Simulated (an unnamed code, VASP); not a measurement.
# Cross-check of MoS2 (armchair MoS2 ribbon N=7 bare edges) between VASP and the unnamed code, part 2 of 3

One calculation is typed for both programs; each brings its own data sets. How far apart do they land? Of the first pair: The structure shown is the start of the unnamed-code relaxation below; VASP solves that cell, so the two are compared at the walk's first step.

VASP 6.6.1 and the unnamed code.

So far: The starting structure; the unnamed code: relaxation, PBE.

## (3) VASP: single point, PBE, start cell, pair 1

Level of this step: PBE, zero-moment start; plane waves and PAW (Mo_sv, S) (VASP).

The same cell, functional, mesh and smearing now go to VASP, with its own data sets.

Lines of VASP's logs that name or quote its potential files are left out.

Input file INCAR:

```
SYSTEM = MoS2
PREC = Accurate
ENCUT = 400
EDIFF = 1E-06
NELM = 200
ISMEAR = -1
SIGMA = 0.05
LREAL = .FALSE.
ALGO = Normal
GGA = PE
NBANDS = 123
ISPIN = 2
MAGMOM = 0 -0 -0 0 0 0 0 -0 -0 -0 -0 -0 -0 -0 -0 0 0 0 0 0 0
LASPH = .TRUE.
LMAXMIX = 4
LORBIT = 11
LWAVE = .FALSE.
LCHARG = .FALSE.
ISIF = 2
GGA_COMPAT = .FALSE.
KPAR = 4
```

Input file POSCAR:

```
MoS2
1.0
   16.5400000000      0.0000000000      0.0000000000
    0.0000000000     10.1200000000      0.0000000000
    0.0000000000      0.0000000000      5.5079220000
Mo S
7 14
Direct
    0.2116082225      0.5000000000      0.0000000000
    0.4038694075      0.5000000000      0.0000000000
    0.5961305925      0.5000000000      0.0000000000
    0.7883917775      0.5000000000      0.0000000000
    0.3077388150      0.5000000000      0.5000000000
    0.5000000000      0.5000000000      0.5000000000
    0.6922611850      0.5000000000      0.5000000000
    0.2116082225      0.6541501976      0.3333333333
    0.2116082225      0.3458498024      0.3333333333
    0.4038694075      0.6541501976      0.3333333333
    0.4038694075      0.3458498024      0.3333333333
    0.5961305925      0.6541501976      0.3333333333
    0.5961305925      0.3458498024      0.3333333333
    0.7883917775      0.6541501976      0.3333333333
    0.7883917775      0.3458498024      0.3333333333
    0.3077388150      0.6541501976      0.8333333333
    0.3077388150      0.3458498024      0.8333333333
    0.5000000000      0.6541501976      0.8333333333
    0.5000000000      0.3458498024      0.8333333333
    0.6922611850      0.6541501976      0.8333333333
    0.6922611850      0.3458498024      0.8333333333
```

Input file KPOINTS:

```
Automatic mesh
0
Gamma
1 1 15
0 0 0
```

Potentials, in the order of the species: Mo_sv and S (PBE family, release 64).

Launch:

```console
> mpirun -np 4 vasp_std
```

Numbers of over 12 decimals in the logs are rounded to 6 here.

What it wrote:

```text
[banner, memory and clock lines left out]
running    4 mpi-ranks, on    1 nodes
 distrk:  each k-point on    1 cores,    4 groups
 distr:  one band on    1 cores,    1 groups

 POSCAR found type information on POSCAR MoS
 POSCAR found :  2 types and      21 ions
|                                                                             |
|               ----> ADVICE to this user running VASP <----                  |
|                                                                             |
|     You have a (more or less) 'large supercell' and for larger cells it     |
|     might be more efficient to use real-space projection operators.         |
|     Therefore, try LREAL= Auto in the INCAR file.                           |
|     Mind: For very accurate calculation, you might also keep the            |
|     reciprocal projection scheme (i.e. LREAL=.FALSE.).                      |
|                                                                             |

 LDA part: xc-table for (Slater+PW92), standard interpolation
 POSCAR, INCAR and KPOINTS ok, starting setup
 FFT: planning ... GRIDC
 FFT: planning ... GRID_SOFT
 FFT: planning ... GRID
 WAVECAR not read
 entering main loop
       N       E                     dE             d eps       ncg     rms          rms(c)
DAV:   1     0.124097692308E+04    0.12410E+04   -0.84220E+04  4944   0.102E+03
DAV:   2    -0.451771716188E+02   -0.12862E+04   -0.12392E+04  4937   0.266E+02
DAV:   3    -0.155133977741E+03   -0.10996E+03   -0.10745E+03  4648   0.694E+01
DAV:   4    -0.158848304430E+03   -0.37143E+01   -0.36669E+01  4928   0.126E+01
DAV:   5    -0.158945383793E+03   -0.97079E-01   -0.96732E-01  4768   0.211E+00    0.586E+01
DAV:   6    -0.153744420640E+03    0.52010E+01   -0.69732E+01  4124   0.255E+01    0.344E+01
DAV:   7    -0.159356457641E+03   -0.56120E+01   -0.13328E+02  4052   0.333E+01    0.254E+01
DAV:   8    -0.147228616493E+03    0.12128E+02   -0.19109E+01  4029   0.145E+01    0.137E+01
DAV:   9    -0.144873024564E+03    0.23556E+01   -0.40787E+00  4055   0.764E+00    0.761E+00
DAV:  10    -0.144438820426E+03    0.43420E+00   -0.10094E+00  4408   0.303E+00    0.478E+00
DAV:  11    -0.144406489734E+03    0.32331E-01   -0.17903E-01  4240   0.177E+00    0.333E+00
DAV:  12    -0.144390939200E+03    0.15551E-01   -0.14115E-01  4037   0.183E+00    0.194E+00
DAV:  13    -0.144344051841E+03    0.46887E-01   -0.13962E-01  4186   0.161E+00    0.669E-01
DAV:  14    -0.144342747929E+03    0.13039E-02   -0.15820E-02  4123   0.519E-01    0.411E-01
[...]
DAV:  20    -0.144345056184E+03   -0.11537E-03   -0.29264E-05  3973   0.129E-02    0.116E-02
DAV:  21    -0.144345099942E+03   -0.43757E-04   -0.82749E-06  4074   0.613E-03    0.923E-03
DAV:  22    -0.144345124536E+03   -0.24595E-04   -0.10440E-06  3268   0.247E-03    0.546E-03
DAV:  23    -0.144345157987E+03   -0.33451E-04   -0.20075E-06  3494   0.235E-03    0.305E-03
DAV:  24    -0.144345174027E+03   -0.16040E-04   -0.97199E-07  3208   0.212E-03    0.252E-03
DAV:  25    -0.144345179236E+03   -0.52097E-05   -0.29487E-07  3067   0.982E-04    0.167E-03
DAV:  26    -0.144345182404E+03   -0.31675E-05   -0.51354E-07  2857   0.101E-03    0.814E-04
DAV:  27    -0.144345182523E+03   -0.11882E-06   -0.69681E-08  2759   0.526E-04
   1 F= -.14434518E+03 E0= -.14433783E+03  d E =-.146967E-01  mag=     0.0000
```

OUTCAR, selected parts (step 3):

```text
ion  position               nearest neighbor table
   1  0.212  0.500  0.000-  16 2.41  17 2.41   8 2.41   9 2.41   2 3.18   5 3.18   5 3.18
   2  0.404  0.500  0.000-  16 2.41  17 2.41  18 2.41  19 2.41  10 2.41  11 2.41   1 3.18   3 3.18
                             5 3.18   5 3.18   6 3.18   6 3.18
   3  0.596  0.500  0.000-  20 2.41  21 2.41  18 2.41  19 2.41  12 2.41  13 2.41   4 3.18   2 3.18
                             7 3.18   7 3.18   6 3.18   6 3.18
   4  0.788  0.500  0.000-  20 2.41  21 2.41  14 2.41  15 2.41   3 3.18   7 3.18   7 3.18
   5  0.308  0.500  0.500-  10 2.41  11 2.41   8 2.41   9 2.41  16 2.41  17 2.41   6 3.18   2 3.18
                             2 3.18   1 3.18   1 3.18
   6  0.500  0.500  0.500-  10 2.41  11 2.41  12 2.41  13 2.41  18 2.41  19 2.41   5 3.18   7 3.18
                             2 3.18   3 3.18   2 3.18   3 3.18
   7  0.692  0.500  0.500-  12 2.41  13 2.41  14 2.41  15 2.41  20 2.41  21 2.41   6 3.18   3 3.18
                             3 3.18   4 3.18   4 3.18
   8  0.212  0.654  0.333-   5 2.41   1 2.41
   9  0.212  0.346  0.333-   5 2.41   1 2.41
  10  0.404  0.654  0.333-   5 2.41   6 2.41   2 2.41
  11  0.404  0.346  0.333-   5 2.41   6 2.41   2 2.41
  12  0.596  0.654  0.333-   7 2.41   6 2.41   3 2.41
  13  0.596  0.346  0.333-   7 2.41   6 2.41   3 2.41
  14  0.788  0.654  0.333-   7 2.41   4 2.41
  15  0.788  0.346  0.333-   7 2.41   4 2.41
  16  0.308  0.654  0.833-   2 2.41   1 2.41   5 2.41
  17  0.308  0.346  0.833-   2 2.41   1 2.41   5 2.41
  18  0.500  0.654  0.833-   2 2.41   3 2.41   6 2.41
  19  0.500  0.346  0.833-   2 2.41   3 2.41   6 2.41
  20  0.692  0.654  0.833-   3 2.41   4 2.41   7 2.41
  21  0.692  0.346  0.833-   3 2.41   4 2.41   7 2.41

  LATTYP: Found a simple orthorhombic cell.
 ALAT       =     5.5079220000
 B/A-ratio  =     1.8373535428
 C/A-ratio  =     3.0029473910

 Subroutine GETGRP returns: Found  4 space group operations
 (whereof  4 operations were pure point group operations)

The static configuration has the point symmetry C_2v.

 Found      8 irreducible k-points:

   k-points           NKPTS =      8   k-points in BZ     NKDIM =      8   number of bands    NBANDS=    123

   dimension x,y,z NGX =   108 NGY =   70 NGZ =   36
   dimension x,y,z NGXF=   216 NGYF=  140 NGZF=   72

   ENCUT  =  400.0 eV  29.40 Ry    5.42 a.u.  26.97 16.50  8.98*2*pi/ulx,y,z

   NELECT =     182.0000    total number of electrons

 k-points in reciprocal lattice and weights: Automatic mesh
   0.00000000  0.00000000  0.00000000       0.067
   0.00000000  0.00000000  0.06666667       0.133
   0.00000000  0.00000000  0.13333333       0.133
   0.00000000  0.00000000  0.20000000       0.133
   0.00000000  0.00000000  0.26666667       0.133
   0.00000000  0.00000000  0.33333333       0.133
   0.00000000  0.00000000  0.40000000       0.133
   0.00000000  0.00000000  0.46666667       0.133

 average (electrostatic) potential at core
       1 -82.3341       2 -82.2361       3 -82.2361       4 -82.3341       5 -82.0613
       6 -82.0969       7 -82.0613       8 -91.1143       9 -91.1143      10 -91.7843
      11 -91.7843      12 -91.7843      13 -91.7843      14 -91.1143      15 -91.1143
      16 -91.9558      17 -91.9558      18 -91.8774      19 -91.8774      20 -91.9558
      21 -91.9558

 E-fermi :   0.0546

 spin component 1
 k-point     1 :       0.0000    0.0000    0.0000
  band No.  band energies     occupation
    ...
     87      -0.7104      1.00000
     88      -0.4982      0.99998
     89      -0.4509      0.99996
     90      -0.1202      0.97055
     91      -0.0941      0.95137
     92       0.2312      0.02839
     93       0.2739      0.01229
     94       0.4437      0.00042
     95       0.4473      0.00039
     96       0.8093      0.00000
    ...

 k-point     2 :       0.0000    0.0000    0.0667
  band No.  band energies     occupation
    ...
     87      -0.7195      1.00000
     88      -0.5003      0.99998
     89      -0.4421      0.99995
     90      -0.1459      0.98218
     91      -0.1151      0.96750
     92       0.2289      0.02970
     93       0.2904      0.00886
     94       0.4331      0.00052
     95       0.4369      0.00048
     96       0.8467      0.00000
    ...

 k-point     3 :       0.0000    0.0000    0.1333
  band No.  band energies     occupation
    ...
     87      -0.7482      1.00000
     88      -0.5036      0.99999
     89      -0.4201      0.99992
     90      -0.2118      0.99517
     91      -0.1799      0.99088
     92       0.2490      0.02004
     93       0.3366      0.00353
     94       0.3999      0.00100
     95       0.4198      0.00067
     96       0.9248      0.00000
    ...

 k-point     4 :       0.0000    0.0000    0.2000
  band No.  band energies     occupation
    ...
     87      -0.8010      1.00000
     88      -0.5065      0.99999
     89      -0.3971      0.99988
     90      -0.2928      0.99904
     91      -0.2687      0.99844
     92       0.3064      0.00645
     93       0.3699      0.00182
     94       0.4018      0.00096
     95       0.4023      0.00095
     96       0.9901      0.00000
    ...

 k-point     5 :       0.0000    0.0000    0.2667
  band No.  band energies     occupation
    ...
     87      -0.8799      1.00000
     88      -0.5122      0.99999
     89      -0.3874      0.99986
     90      -0.3662      0.99978
     91      -0.3513      0.99970
     92       0.3629      0.00209
     93       0.3849      0.00135
     94       0.3911      0.00119
     95       0.4749      0.00022
     96       1.0151      0.00000
    ...

 k-point     6 :       0.0000    0.0000    0.3333
  band No.  band energies     occupation
    ...
     87      -0.9788      1.00000
     88      -0.5205      0.99999
     89      -0.4188      0.99992
     90      -0.4112      0.99991
     91      -0.3957      0.99988
     92       0.3830      0.00140
     93       0.3880      0.00127
     94       0.4679      0.00026
     95       0.5446      0.00006
     96       0.9965      0.00000
    ...

  Total       -2.8733084     -6.0607088    -12.1707741      0.0000000      0.0000000      0.0000000
  in kB       -4.9933157    -10.5324693    -21.1507117      0.0000000      0.0000000      0.0000000
  external PRESSURE =     -12.2254989 kB  Pullay stress =       0.0000000 kB

  energy-cutoff  :      400.00
  volume of cell :      921.94
      direct lattice vectors                 reciprocal lattice vectors
    16.540000000  0.000000000  0.000000000     0.060459492  0.000000000  0.000000000
     0.000000000 10.120000000  0.000000000     0.000000000  0.098814229  0.000000000
     0.000000000  0.000000000  5.507922000     0.000000000  0.000000000  0.181556674

 POSITION                                       TOTAL-FORCE (eV/Angst)
 -----------------------------------------------------------------------------------
      3.50000      5.06000      0.00000         1.886328      0.000000      1.563940
      6.68000      5.06000      0.00000         0.136364      0.000000     -0.119449
      9.86000      5.06000      0.00000        -0.136364      0.000000     -0.119449
     13.04000      5.06000      0.00000        -1.886328      0.000000      1.563940
      5.09000      5.06000      2.75396        -0.444320      0.000000      0.395690
      8.27000      5.06000      2.75396         0.000000      0.000000     -0.233280
     11.45000      5.06000      2.75396         0.444320      0.000000      0.395690
      3.50000      6.62000      1.83597        -0.402506     -0.685355     -0.864320
      3.50000      3.50000      1.83597        -0.402506      0.685355     -0.864320
      6.68000      6.62000      1.83597         0.061095      0.052649      0.018749
      6.68000      3.50000      1.83597         0.061095     -0.052649      0.018749
      9.86000      6.62000      1.83597        -0.061095      0.052649      0.018749
      9.86000      3.50000      1.83597        -0.061095     -0.052649      0.018749
     13.04000      6.62000      1.83597         0.402506     -0.685355     -0.864320
     13.04000      3.50000      1.83597         0.402506      0.685355     -0.864320
      5.09000      6.62000      4.58993        -0.489059     -0.271082     -0.050124
      5.09000      3.50000      4.58993        -0.489059      0.271082     -0.050124
      8.27000      6.62000      4.58993         0.000000      0.056077      0.067849
      8.27000      3.50000      4.58993         0.000000     -0.056077      0.067849
     11.45000      6.62000      4.58993         0.489059     -0.271082     -0.050124
     11.45000      3.50000      4.58993         0.489059      0.271082     -0.050124
 -----------------------------------------------------------------------------------
    total drift:                                0.000000      0.000000     -0.000358

  FREE ENERGIE OF THE ION-ELECTRON SYSTEM (eV)
  ---------------------------------------------------
  free  energy   TOTEN  =      -144.3451825228 eV

  energy  without entropy=     -144.3304858550  energy(sigma->0) =     -144.33783419

 total charge
# of ion       s       p       d       tot
------------------------------------------
    1        2.252   6.108   3.905  12.264
    2        2.288   6.217   3.931  12.436
    3        2.288   6.217   3.931  12.436
    4        2.252   6.108   3.905  12.264
    5        2.293   6.215   3.907  12.414
    6        2.289   6.219   3.940  12.448
    7        2.293   6.215   3.907  12.414
    8        1.359   2.308   0.000   3.667
    9        1.359   2.308   0.000   3.667
   10        1.365   2.335   0.000   3.700
   11        1.365   2.335   0.000   3.700
   12        1.365   2.335   0.000   3.700
   13        1.365   2.335   0.000   3.700
   14        1.359   2.308   0.000   3.667
   15        1.359   2.308   0.000   3.667
   16        1.365   2.322   0.000   3.686
   17        1.365   2.322   0.000   3.686
   18        1.363   2.337   0.000   3.700
   19        1.363   2.337   0.000   3.700
   20        1.365   2.322   0.000   3.686
   21        1.365   2.322   0.000   3.686
--------------------------------------------------
tot         35.035  75.830  27.426 138.290

 magnetization (x)
# of ion       s       p       d       tot
------------------------------------------
    1        0.000   0.000  -0.000   0.000
    2        0.000  -0.000   0.000   0.000
    3        0.000  -0.000   0.000   0.000
    4        0.000   0.000  -0.000   0.000
    5       -0.000  -0.000  -0.000  -0.000
    6       -0.000  -0.000   0.000   0.000
    7       -0.000  -0.000  -0.000  -0.000
    8        0.000   0.000   0.000   0.000
    9        0.000   0.000   0.000   0.000
   10       -0.000  -0.000   0.000  -0.000
   11       -0.000  -0.000   0.000  -0.000
   12       -0.000  -0.000   0.000  -0.000
   13       -0.000  -0.000   0.000  -0.000
   14        0.000   0.000   0.000   0.000
   15        0.000   0.000   0.000   0.000
   16       -0.000  -0.000   0.000  -0.000
   17       -0.000  -0.000   0.000  -0.000
   18        0.000  -0.000   0.000  -0.000
   19        0.000  -0.000   0.000  -0.000
   20       -0.000  -0.000   0.000  -0.000
   21       -0.000  -0.000   0.000  -0.000
--------------------------------------------------
tot          0.000  -0.000  -0.000  -0.000

[... 2 further parts left out ...]
```

This run allows spin, but its moments start at zero, where symmetry between the spins tends to hold them, although Mo can carry a moment.

## (4) Comparison

Known differences besides the potentials themselves: the cutoff is 420 eV in the unnamed code and 400 eV in VASP. Total energies have different zeros and are not compared.

Forces on 10 of the 21 atoms, those with the largest forces and the largest differences (eV/Å; atoms numbered as in POSCAR):

```tsv
atom	unnamed code x, y, z	VASP x, y, z
Mo1	1.892, 0.000, 1.566	1.886, 0.000, 1.564
Mo4	-1.892, 0.000, 1.566	-1.886, 0.000, 1.564
Mo7	0.442, 0.000, 0.393	0.444, 0.000, 0.396
S8	-0.406, -0.680, -0.863	-0.403, -0.685, -0.864
S9	-0.406, 0.680, -0.863	-0.403, 0.685, -0.864
S14	0.406, -0.680, -0.863	0.403, -0.685, -0.864
S15	0.406, 0.680, -0.863	0.403, 0.685, -0.864
S16	-0.493, -0.264, -0.052	-0.489, -0.271, -0.050
S18	0.000, 0.065, 0.067	0.000, 0.056, 0.068
S19	0.000, -0.065, 0.067	0.000, -0.056, 0.068
```

The forces differ by 3.8 meV/Å r.m.s., which is 0.7 % of the r.m.s. force of 0.559 eV/Å (both taken over all components). Moments aren't recorded for both runs of this pair, so they may hold unlike magnetic states.

## (5) the unnamed code: relaxation, PBE

This run makes the geometry at which the two programs are then compared. The cell compared in this pair holds 913.67 Å³, against 921.94 Å³ for the pair before.

The structure compared here is the end of the unnamed-code relaxation.

This is the run of step 2 again, met here at its other cell.

(Part 2 of 3 ends here.)

[Lines on the potential files, build, host, timing and source positions are cut from VASP's logs without a mark.]

[Logs are printed without paths, hosts, clocks, repeated set-up lines and the standing remarks that a program may print on its own settings, such as how far it seeks lower states.]

[Hosts, paths, dates, database ids (printed as entryN), source tags and the programs' standing remarks are cut or masked in the printed files.]

[VASP runs that did not converge can be left out without a line of their own.]
